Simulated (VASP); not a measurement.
ZrN (rock salt) is relaxed at rising pressure, each step from the one before. Symmetry mostly holds the structure type, and other phases were not tried. The k-mesh is the same at every pressure.

```xyz
2
Lattice="0.0000 2.2978 2.2978 2.2978 0.0000 2.2978 2.2978 2.2978 0.0000" Properties=species:S:1:pos:R:3 pbc="T T T"
Zr     0.0000     0.0000     0.0000
N      2.2978     2.2978     2.2978
```

Computed with PBE GGA, VASP's PBE PAW potentials (set 64) (plane waves; VASP 6.6.1). Settings: 620 eV cut-off, 14×14×14 Γ-centred mesh, first-order Methfessel-Paxton smearing of 0.10 eV, potentials Zr_sv N.

```tsv
P (GPa)	V (Å³/atom)	H − H(0) (eV/atom)	space group	gap on the mesh (eV)	k-mesh
0	12.13	0.000	Fm-3m	0.00	14×14×14
5	11.90	0.375	Fm-3m	0.00	14×14×14
10	11.69	0.744	Fm-3m	0.00	14×14×14
20	11.32	1.462	Fm-3m	0.00	14×14×14
30	11.01	2.159	Fm-3m	0.00	14×14×14
45	10.60	3.171	Fm-3m	0.00	14×14×14
```

Pressures at which the relaxation failed are left out.

The compound is ZrN in the rock salt structure. The electron count is odd and the run is not spin-polarised, which forces a metal.
